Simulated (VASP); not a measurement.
All values below come from LDA (Ceperley-Alder, Perdew-Zunger), VASP's LDA PAW potentials (set 64) (plane waves; VASP).

Gaps are without spin-orbit coupling.

```yaml
volume_per_atom: 14.08 Å³/atom
band gap (over mesh and band path): 0.44 eV
smallest direct gap (over mesh and band path): 1.01 eV
```

Problem. Which relaxed crystal gives these values?
A. MgSe, Fm-3m (225)
B. P2Ru, Pnnm (58)
C. Ag2S, P2_1/m (11)
D. AgI, F-43m (216)

Solution. B, P2Ru, Pnnm (58)
